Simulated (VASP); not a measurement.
The cell holds one Bi$_{2}$Se$_{3}$ (tetradymite) bilayer, with vacuum along c. Ionisation potential and electron affinity count from the cell's own band edges, surface states included.

Here is the system:

```xyz
10
Lattice="4.1884 0.0000 0.0000 -2.0942 3.6273 0.0000 0.0000 0.0000 34.8762" Properties=species:S:1:pos:R:3 pbc="T T T"
Bi     0.0000     2.4182    10.3569
Bi     0.0000     0.0000    20.6261
Bi     0.0000     0.0000    14.2501
Bi     2.0942     1.2091    24.5193
Se     0.0000     0.0000     8.7967
Se     2.0942     1.2091    12.3049
Se     0.0000     2.4182    15.8140
Se     2.0942     1.2091    19.0622
Se     0.0000     2.4182    22.5713
Se     0.0000     0.0000    26.0795
```

Computed with PBE GGA, VASP's PBE PAW potentials (set 64) (plane waves; VASP). Run with 400 eV cut-off, 12×12×1 Γ-centred mesh, Gaussian smearing of 0.050 eV, potentials Bi_d Se.

```json
{
  "energy_to_cut_it_from_the_bulk_per_area": "0.5 meV/Å²",
  "ionisation_potential": "5.90 eV",
  "electron_affinity": "5.17 eV"
}
```

The cell is a sheet with vacuum, built from Bi2Se3 (tetradymite).
